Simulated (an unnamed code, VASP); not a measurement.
Two plane-wave programs on CsLi

The input INCAR:

```
PREC = Accurate
ENCUT = 600
EDIFF = 1E-7
ISMEAR = 0
SIGMA = 0.1
LREAL = False
LASPH = True
NELM = 100
ALGO = Normal
ISIF = 3
LWAVE = False
LCHARG = False
GGA = PE
IVDW = 12
IBRION = 2
NSW = 100
EDIFFG = -0.005
```

The input KPOINTS:

```
regular mesh
0
Gamma
  12 12 8
```

The input POSCAR:

```
CsLi
1.0
    3.8870801077      0.0000000000      0.0000000000
   -1.9435400538      3.3663101198      0.0000000000
    0.0000000000      0.0000000000      6.3635118280
Cs Li
1 1
Direct
    0.3333333333      0.6666666667      0.5000000000
    0.0000000000      0.0000000000      0.0000000000
```

Input for the unnamed code:

```yaml
crystal:
  lattice:
    - [3.8870801077, 0.0, 0.0]
    - [-1.9435400538, 3.3663101198, 0.0]
    - [0.0, 0.0, 6.363511828]
  atoms:
    - { symbol: Cs, position: [0.3333333333, 0.6666666667, 0.5] }
    - { symbol: Li, position: [0.0, 0.0, 0.0] }
basis:
  ecutwfc: 420
kpoints:
  mp_grid: { grid: [12, 12, 8] }
hamiltonian:
  xc: pbe
  dispersion: d3bj
scf:
  occupations: { method: gaussian, width: 0.1 }
output:
  forces: true
  stress: true
  eigenvalues: true
relax:
  adjacent_minimum: "off"
  f_tol: 0.005
  max_steps: 80
  cell: { stress_tol: 0.05 }
```

The cell comes from a database or a generator and needn't be the stable form of this composition.

Alike in both runs: task relaxation of cell and atoms; functional PBE; dispersion D3(BJ); k mesh 12 × 12 × 8; occupations gaussian, width 0.1 eV; no spin polarisation.

|  | VASP | unnamed code |
| --- | --- | --- |
| version | VASP 6.6.1 | unnamed code |
| potentials or method | VASP PAW PBE potentials, release 64 (Cs_sv, Li_sv) | scalar-relativistic, plane waves, PAW |
| plane-wave cutoff (eV) | 600 | 420 |
| valence electrons in the cell | 12 | 12 |

The unnamed code gave:

* gap on the k mesh at the Fermi level, each at its own relaxed structure (eV): none
* relaxed volume (Å³/atom): 54.85
* relaxed cell length with the largest relative difference (Å): 4.464
* energy change over the relaxation (meV/atom): -60

Task: Which values does VASP return?

Result: gap on the k mesh at the Fermi level, each at its own relaxed structure (eV): none; relaxed volume (Å³/atom): 53.85; relaxed cell length with the largest relative difference (Å): 4.419; energy change over the relaxation (meV/atom): -58.

A gap of «none» marks a metal or a gap that the smearing closes.

Caveats: the cutoff is under 1.25 times the usual one of these potentials, so pressure, stress and relaxed cells hold a basis-set (Pulay) error (VASP); the volume moved by over 15 % (VASP); pairwise dispersion overbinds metals, which lowers pressure and volume. Spin-orbit coupling is left out, which matters for the levels of Cs.
